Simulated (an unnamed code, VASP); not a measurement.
# Cross-check of Mg27Fe7Si28 between VASP and the unnamed code, part 2 of 3

Aim: how closely do two programs agree when they are given the same cell, functional and k mesh? Of the first pair: The structure shown is frame 30 of the unnamed code's trajectory.

VASP 6.6.1 and the unnamed code.

So far: The starting structure; the unnamed code: dynamics, PBE.

## (3) VASP: single point, PBE, pair 1

Level of this step: PBE, spin-polarised from a ferromagnetic start; plane waves and PAW (Mg, Si, Fe) (VASP).

The same cell, functional, mesh and smearing now go to VASP, with its own data sets.

Lines of VASP's logs that name or quote its potential files are left out.

Contents of INCAR:

```
SYSTEM = Mg27Fe7Si28
PREC = Accurate
ENCUT = 520
EDIFF = 1E-06
NELM = 200
ISMEAR = 0
SIGMA = 0.05
LREAL = Auto
ALGO = Normal
GGA = PE
NBANDS = 160
ISPIN = 2
MAGMOM = 0.01 0 0 -0 -0.01 -0.01 -0.01 -0 0.02 -0 0.01 -0 0 0.01 0 0.01 0.01 0 -0 0.01 0 0 0 -0 0.02 -0 0 -0.02 -0.03 -0.01 -0.02 -0.05 0.02 0 -0.02 -0.01 -0.01 0 0 -0 -0.03 -0.01 -0.01 0.01 -0.01 -0.01 -0.04 0.01 0 -0.02 -0.01 -0.05 0 -0 0.02 0.7 2.11 1.88 2.11 2.03 2.27 2.48
LASPH = .TRUE.
LMAXMIX = 4
LORBIT = 11
LWAVE = .FALSE.
LCHARG = .FALSE.
ISIF = 2
GGA_COMPAT = .FALSE.
NCORE = 2
```

Contents of POSCAR:

```
Mg27Fe7Si28
1.0
   11.4044600000      0.0000000000      0.0000000000
    0.0000000000     11.4044600000      0.0000000000
    0.0000000000      0.0000000000     11.4044600000
Mg Si Fe
27 28 7
Direct
    0.8708259751      0.5220413768      0.9913753040
    0.4867569354      0.3572988112      0.0689905528
    0.4396525570      0.1671539029      0.7955484083
    0.0644572387      0.1177784832      0.2568381142
    0.5830613637      0.5665064370      0.0703847442
    0.7825710292      0.2365478067      0.6841621611
    0.4342248559      0.0033495667      0.1400417030
    0.4216946703      0.4278063144      0.5020228928
    0.2447288166      0.4378287091      0.2316111416
    0.9766705307      0.8519912385      0.1594726975
    0.5907074951      0.6282103668      0.5412794643
    0.1503359212      0.4672119504      0.9843955786
    0.2343206079      0.0043439146      0.5273813929
    0.2398096885      0.2239299362      0.4040261442
    0.8066580969      0.2846430256      0.0277610689
    0.0427990453      0.1649793151      0.6175127976
    0.1481350279      0.4200900350      0.6069467559
    0.2270427534      0.7795195915      0.3050736291
    0.9627198482      0.7623771752      0.7014887158
    0.8391716925      0.5164996852      0.7122827385
    0.1965371442      0.0301987117      0.9401584994
    0.8888803152      0.7019183723      0.3702060422
    0.4349175673      0.5044429986      0.7810628473
    0.1900922972      0.7788531855      0.9406670724
    0.3567639327      0.8464232414      0.7109148526
    0.5800625369      0.9307762051      0.7708124716
    0.7028302962      0.9151332023      0.0198168085
    0.2703240662      0.2410986579      0.0922007706
    0.7840002946      0.9582128395      0.6350936388
    0.9855530205      0.1880229314      0.8675114823
    0.8911688936      0.0725154896      0.1043451422
    0.6008000379      0.0876849934      0.2836609537
    0.8662400499      0.4348298823      0.3139736559
    0.6695538412      0.8861445435      0.2944549764
    0.6288416988      0.1469775860      0.0862206540
    0.9935814585      0.3863839235      0.1532821370
    0.4319888886      0.7544855258      0.1400329345
    0.6687822133      0.1290196993      0.8869863194
    0.3478025264      0.6952543128      0.5181130891
    0.0726119430      0.5688827003      0.8088239163
    0.4648707611      0.7594748020      0.3656551910
    0.9040498191      0.7737236134      0.9476731033
    0.1386738171      0.9605627974      0.7364837967
    0.1199706080      0.6446863771      0.4802419404
    0.5148336703      0.3784659686      0.2973047387
    0.6387150290      0.3736783679      0.8138394979
    0.4788302120      0.0514710911      0.5669711674
    0.2415546199      0.2919033431      0.8487995048
    0.8207490754      0.9288032927      0.4330148030
    0.1906096387      0.9372385891      0.1373936162
    0.8749471698      0.2314006976      0.4256404950
    0.5673219074      0.2515682461      0.6174514181
    0.6700185717      0.5230760597      0.3248115211
    0.9341257718      0.4893085688      0.5037239817
    0.7427357367      0.7118004710      0.1946957594
    0.8071579014      0.0750232804      0.2881153514
    0.5175343681      0.2117417221      0.4121896170
    0.6903176477      0.1111582662      0.4999622955
    0.6700887197      0.3620074953      0.4645024841
    0.4305596232      0.9823963607      0.3737923584
    0.7061097150      0.2542777124      0.2640633577
    0.6225283792      0.8940449614      0.4944995204
```

Contents of KPOINTS:

```
Automatic mesh
0
Gamma
1 1 1
0 0 0
```

Potentials, in the order of the species: Mg, Si and Fe (PBE family, release 64).

Started as:

```sh
mpirun -np 8 vasp_gam
```

Numbers of over 12 decimals in the logs are rounded to 6 here.

The log of the run:

```text
[banner, memory and clock lines left out]
running    8 mpi-ranks, on    1 nodes
[...]
LDA part: xc-table for (Slater+PW92), standard interpolation
 POSCAR, INCAR and KPOINTS ok, starting setup
[...]
entering main loop
       N       E                     dE             d eps       ncg     rms          rms(c)
DAV:   1     0.134844244330E+04    0.13484E+04   -0.84505E+04   640   0.120E+03
DAV:   2    -0.347990926946E+02   -0.13832E+04   -0.12790E+04   664   0.241E+02
DAV:   3    -0.232222354101E+03   -0.19742E+03   -0.17863E+03   888   0.102E+02
DAV:   4    -0.246775643684E+03   -0.14553E+02   -0.14106E+02   864   0.281E+01
[...]
DAV:  30    -0.227583102288E+03   -0.38806E-05   -0.18243E-05   968   0.192E-02    0.226E-02
DAV:  31    -0.227583105753E+03   -0.34654E-05   -0.10464E-05   896   0.158E-02    0.919E-03
DAV:  32    -0.227583106682E+03   -0.92904E-06   -0.38347E-06   712   0.104E-02
   1 F= -.22758311E+03 E0= -.22757254E+03  d E =-.211314E-01  mag=    12.2301
```

OUTCAR, selected parts (step 3):

```text
  Total      -55.3206544    -47.3710878    -38.3867138     -1.6970033     -4.3480082      4.2727333
  in kB      -59.7549259    -51.1681554    -41.4636317     -1.8330280     -4.6965263      4.6152177
  external PRESSURE =     -50.7955710 kB  Pullay stress =       0.0000000 kB

 POSITION                                       TOTAL-FORCE (eV/Angst)
 -----------------------------------------------------------------------------------
      9.93130      5.95360     11.30610         0.363487      0.840668     -0.066707
      5.55120      4.07480      0.78680        -0.479731     -1.240246     -0.599037
      5.01400      1.90630      9.07280        -0.268060      0.065526      0.175700
      0.73510      1.34320      2.92910        -0.263896      0.221134     -0.042342
      6.64950      6.46070      0.80270         0.486058      1.101380      0.263872
      8.92480      2.69770      7.80250         1.152868     -0.464147      0.237252
      4.95210      0.03820      1.59710        -0.515185     -0.020643     -0.497854
      4.80920      4.87890      5.72530        -0.618264     -0.059703      0.459516
      2.79100      4.99320      2.64140         0.055072      0.208035      0.378946
     11.13840      9.71650      1.81870        -0.452281     -0.137961     -0.019929
      6.73670      7.16440      6.17300         0.266624      0.270170      0.132048
[...]
2.58930      8.89000      3.47920         0.047900     -0.260128      0.002176
     10.97930      8.69450      8.00010         0.372737      0.569611     -0.219916
[...]
-----------------------------------------------------------------------------------
    total drift:                               -0.002587     -0.003531      0.002973

  FREE ENERGIE OF THE ION-ELECTRON SYSTEM (eV)
  ---------------------------------------------------
  free  energy   TOTEN  =      -227.5831066824 eV

  energy  without entropy=     -227.5619753061  energy(sigma->0) =     -227.57254099

 magnetization (x)
# of ion       s       p       d       tot
------------------------------------------
    1        0.001  -0.001  -0.000   0.000
    2       -0.001  -0.006  -0.001  -0.008
    3       -0.004  -0.003  -0.000  -0.007
    4        0.001  -0.002  -0.001  -0.001
    5       -0.002  -0.004  -0.000  -0.007
    6       -0.005  -0.007  -0.001  -0.013
    7       -0.007  -0.005  -0.000  -0.012
    8       -0.004  -0.005  -0.001  -0.009
    9       -0.004  -0.001  -0.000  -0.006
   10       -0.000  -0.004  -0.000  -0.004
   11       -0.016  -0.003  -0.000  -0.019
   12       -0.004   0.001  -0.001  -0.005
   13       -0.005  -0.006  -0.000  -0.011
[...]
--------------------------------------------------
tot         -0.065  -0.666  14.410  13.679

[... 3 further parts left out ...]
[key lines of the parts left out:]
E-fermi :   3.0522
```

The magnetic state follows from one typed start and may not be the lowest. The gap is under twice the smearing width, so the edge states are partly filled and the run can't tell a small gap from a semimetal.

## (4) Side by side

Known differences besides the potentials themselves: VASP starts from the moments at which the unnamed code ended; the data sets hold 494 valence electrons in the unnamed code (on its default PAW (the set named soft_2) files) and 222 in VASP; the cutoff is 420 eV in the unnamed code and 520 eV in VASP (PREC = Accurate, projectors in real space). Total energies have different zeros and are not compared.

Forces on 9 of the 62 atoms, those with the largest forces and the largest differences (eV/Å; atoms numbered as in POSCAR):

| atom | unnamed code x, y, z | VASP x, y, z |
| --- | --- | --- |
| Mg2 | -0.480, -1.236, -0.601 | -0.480, -1.240, -0.599 |
| Mg5 | 0.484, 1.101, 0.260 | 0.486, 1.101, 0.264 |
| Mg6 | 1.156, -0.462, 0.240 | 1.153, -0.464, 0.237 |
| Mg21 | -0.033, 1.616, -0.196 | -0.031, 1.616, -0.197 |
| Si32 | -0.613, -0.669, 0.528 | -0.629, -0.699, 0.509 |
| Si39 | -0.740, -0.824, 0.645 | -0.730, -0.817, 0.639 |
| Si41 | 0.500, 1.005, -0.648 | 0.495, 0.999, -0.646 |
| Fe60 | 1.035, 0.241, 0.705 | 1.020, 0.235, 0.689 |
| Fe61 | -0.176, 0.916, 0.460 | -0.152, 0.926, 0.453 |

The forces differ by 6.0 meV/Å r.m.s., which is 1.3 % of the r.m.s. force of 0.443 eV/Å (both taken over all components). Moments aren't recorded for both runs of this pair, so they may hold unlike magnetic states.

## (5) the unnamed code: dynamics, PBE

One frame of this run of dynamics is then solved in both programs, so the motion causes no difference.

The structure compared here is frame 60 of the unnamed code's trajectory.

This is the run of step 2 again, met here at its other cell.

## (6) VASP: single point, PBE, pair 2

The same cell, functional, mesh and smearing now go to VASP, with its own data sets.

INCAR is that of step 3.

Contents of POSCAR:

```
Mg27Fe7Si28
1.0
   11.4044600000      0.0000000000      0.0000000000
    0.0000000000     11.4044600000      0.0000000000
    0.0000000000      0.0000000000     11.4044600000
Mg Si Fe
27 28 7
Direct
    0.8896168692      0.5574924196      0.0082371283
    0.4759366073      0.3134300090      0.0378623802
    0.4234220647      0.1737828884      0.7944611143
    0.0360911433      0.1204528755      0.2606348744
    0.5797907135      0.5808867759      0.0418783529
    0.8041941486      0.2224042173      0.6976744186
    0.4171964302      0.0213337589      0.0910257917
    0.4067093050      0.4280781379      0.4920794145
    0.2279897514      0.4565056127      0.2519277546
    0.9642017246      0.8495185217      0.1806047809
    0.6116729771      0.6189946740      0.5385173871
    0.1560354458      0.4714909781      0.0041860816
    0.2295417758      0.9726282525      0.5024613178
    0.2495690283      0.2296557663      0.4210896439
    0.8065879489      0.3090983703      0.0095664328
    0.0337674910      0.1667680890      0.5808955444
    0.1373322367      0.4146360284      0.6402319794
    0.2207820449      0.7579227776      0.3217776203
    0.9743907208      0.7961008237      0.6896775472
    0.8369357251      0.5122381945      0.7097486422
    0.1780794531      0.0653691626      0.9604312699
    0.8906077096      0.6961136257      0.3977829726
    0.4149955368      0.4993572690      0.7463395899
    0.1472406409      0.7805367374      0.9326088215
    0.3699955982      0.8280970778      0.7010853648
    0.6136985004      0.9108278691      0.7759595807
    0.6941582504      0.8963247712      0.0445965877
    0.2497005557      0.2536200750      0.0826343378
    0.7838687671      0.9431134837      0.6202047269
    0.0111921126      0.1886893373      0.8256243610
    0.8820934968      0.0726294800      0.0731380530
    0.5956090863      0.0660180315      0.2760586648
    0.8635744261      0.4143203624      0.3180773136
    0.6893706497      0.8770165356      0.2900619582
    0.6715618276      0.1303525112      0.0918324936
    0.9875136569      0.3592804920      0.1537293305
    0.4143554364      0.7541435544      0.1706613027
    0.6664322555      0.1307646307      0.8784194955
    0.3150083388      0.6566816842      0.5444273556
    0.0456575761      0.5955564753      0.8210121303
    0.4730605395      0.7818081698      0.3906103402
    0.9212711518      0.7802999879      0.9622989602
    0.1305717237      0.9717075600      0.7292936272
    0.1107023042      0.6282366723      0.4843105241
    0.5172713132      0.3807983894      0.2776720686
    0.6321912655      0.3858139710      0.7950486038
    0.4850733836      0.0641591097      0.5743893179
    0.2007635609      0.2661502605      0.8601985539
    0.8408289389      0.9437097416      0.4209318109
    0.2292261098      0.9164572457      0.1518704086
    0.8610315613      0.2158804538      0.3921185221
    0.5627535192      0.2699207152      0.6057630085
    0.6739293224      0.5220676823      0.3117464571
    0.9536882939      0.4834599797      0.4956218883
    0.7429461807      0.6825312202      0.1874705159
    0.7911904641      0.0592925925      0.2593108310
    0.5347732378      0.2149422244      0.4122685335
    0.6946317493      0.1046608081      0.4884229503
    0.6776647031      0.3591051220      0.4453345446
    0.4532788050      0.9997141469      0.3931970475
    0.6856440375      0.2602139865      0.2630549802
    0.6008000379      0.9049705115      0.4987434740
```

KPOINTS is that of step 3.

Started as:

```sh
mpirun -np 8 vasp_gam
```

The log of the run:

```text
[... set-up lines as in an earlier step ...]
 entering main loop
       N       E                     dE             d eps       ncg     rms          rms(c)
DAV:   1     0.135132355097E+04    0.13513E+04   -0.84722E+04   640   0.120E+03
DAV:   2    -0.359243071753E+02   -0.13872E+04   -0.12855E+04   656   0.241E+02
DAV:   3    -0.236509572771E+03   -0.20059E+03   -0.18171E+03   904   0.103E+02
DAV:   4    -0.251336204295E+03   -0.14827E+02   -0.14355E+02   888   0.282E+01
[...]
DAV:  28    -0.231816701341E+03   -0.85030E-05   -0.16658E-05   872   0.205E-02    0.205E-02
DAV:  29    -0.231816702969E+03   -0.16285E-05   -0.64388E-06   816   0.110E-02    0.103E-02
DAV:  30    -0.231816703179E+03   -0.20967E-06   -0.10438E-06   464   0.618E-03
   1 F= -.23181670E+03 E0= -.23181575E+03  d E =-.190208E-02  mag=    14.0037
```

Hardware: 8 MPI ranks of AMD EPYC 7R43 (Zen 3), shared host.

OUTCAR, selected parts (step 6):

```text
  Total      -49.3819086    -46.2521196    -44.7426443      6.2853417     -2.2901571      4.5060778
  in kB      -53.3401552    -49.9594954    -48.3290269      6.7891483     -2.4737264      4.8672661
  external PRESSURE =     -50.5428925 kB  Pullay stress =       0.0000000 kB

 POSITION                                       TOTAL-FORCE (eV/Angst)
 -----------------------------------------------------------------------------------
     10.14560      6.35790      0.09394         0.033620     -0.304754      0.369718
      5.42780      3.57450      0.43180         0.558854      0.156103      0.127336
      4.82890      1.98190      9.06040         0.051115     -0.209525     -0.184156
      0.41160      1.37370      2.97240         0.420241      0.058455     -0.088094
      6.61220      6.62470      0.47760        -0.404357     -0.068616      0.177007
      9.17140      2.53640      7.95660        -0.384437     -0.211391     -0.075364
      4.75790      0.24330      1.03810         0.795425      0.318316      0.266490
      4.63830      4.88200      5.61190        -0.032968     -0.003418     -0.235003
      2.60010      5.20620      2.87310         0.106186      0.010322      0.384647
     10.99620      9.68830      2.05970         0.090791      0.258588      0.021528
      6.97580      7.05930      6.14150        -0.035094      0.139465      0.036714
      1.77950      5.37710      0.04774        -0.183939     -0.041587     -0.625434
      2.61780     11.09230      5.73030         0.066764      0.103377      0.086332
      2.84620      2.61910      4.80230         0.345534     -0.210755     -0.069931
[...]
-----------------------------------------------------------------------------------
    total drift:                                0.003437      0.001229      0.000170

  FREE ENERGIE OF THE ION-ELECTRON SYSTEM (eV)
  ---------------------------------------------------
  free  energy   TOTEN  =      -231.8167031788 eV

  energy  without entropy=     -231.8148010958  energy(sigma->0) =     -231.81575214

 magnetization (x)
# of ion       s       p       d       tot
------------------------------------------
    1        0.004   0.001  -0.000   0.005
    2        0.000  -0.000  -0.000  -0.000
    3       -0.005  -0.001  -0.000  -0.005
    4       -0.001  -0.000  -0.001  -0.001
    5       -0.007  -0.001   0.000  -0.009
    6       -0.007  -0.004  -0.000  -0.011
    7       -0.005  -0.000  -0.000  -0.005
    8        0.004   0.001  -0.000   0.004
    9        0.000   0.003   0.000   0.003
   10       -0.003   0.000   0.000  -0.003
   11       -0.005   0.000   0.000  -0.005
   12       -0.003   0.002  -0.000  -0.001
   13       -0.004  -0.001  -0.000  -0.005
[...]
--------------------------------------------------
tot          0.044  -0.236  14.122  13.929

[... 2 parts as in an earlier step ...]

[... 1 further part left out ...]
[key lines of the parts left out:]
E-fermi :   3.1350
```

The run ends at a pressure of -5.05 GPa, with forces up to 1.2 eV/Å.

## (7) Differences

What differs besides the data sets and the points named for the pairs above, as far as they apply: the data sets hold 494 valence electrons in the unnamed code (on its default PAW (the set named soft_2) files) and 222 in VASP. Total energies have different zeros and are not compared.

Forces on 8 of the 62 atoms, those with the largest forces and the largest differences (eV/Å; atoms numbered as in POSCAR):

| atom | unnamed code x, y, z | VASP x, y, z |
| --- | --- | --- |
| Mg21 | -0.444, -1.100, 0.186 | -0.442, -1.101, 0.187 |
| Si32 | -0.669, 0.747, 0.033 | -0.673, 0.745, 0.016 |
| Si47 | -0.005, 0.345, 0.648 | -0.011, 0.355, 0.680 |
| Si48 | 0.659, 0.986, -0.112 | 0.659, 0.986, -0.109 |
| Fe56 | 0.933, 0.018, -0.239 | 0.963, 0.018, -0.243 |
| Fe57 | -1.212, -0.051, -0.250 | -1.196, -0.049, -0.252 |
| Fe60 | -1.012, -0.272, -0.513 | -1.024, -0.292, -0.521 |
| Fe62 | 0.912, -0.363, 0.103 | 0.905, -0.358, 0.099 |

The forces differ by 5.7 meV/Å r.m.s., which is 1.7 % of the r.m.s. force of 0.343 eV/Å (both taken over all components). Moments aren't recorded for both runs of this pair, so they may hold unlike magnetic states.

## (8) the unnamed code: dynamics, PBE

One frame of this run of dynamics is then solved in both programs, so the motion causes no difference.

The structure compared here is frame 90 of the unnamed code's trajectory.

This is the run of step 2 again, met here at its other cell.

(Continued in part 3 of 3.)

[Lines on the potential files, build, host, timing and source positions are cut from VASP's logs without a mark.]

[Logs are printed without paths, hosts, clocks, repeated set-up lines and the standing remarks that a program may print on its own settings, such as how far it seeks lower states.]

[Hosts, paths, dates, database ids (printed as entryN), source tags and the programs' standing remarks are cut or masked in the printed files.]

[VASP runs that did not converge can be left out without a line of their own.]
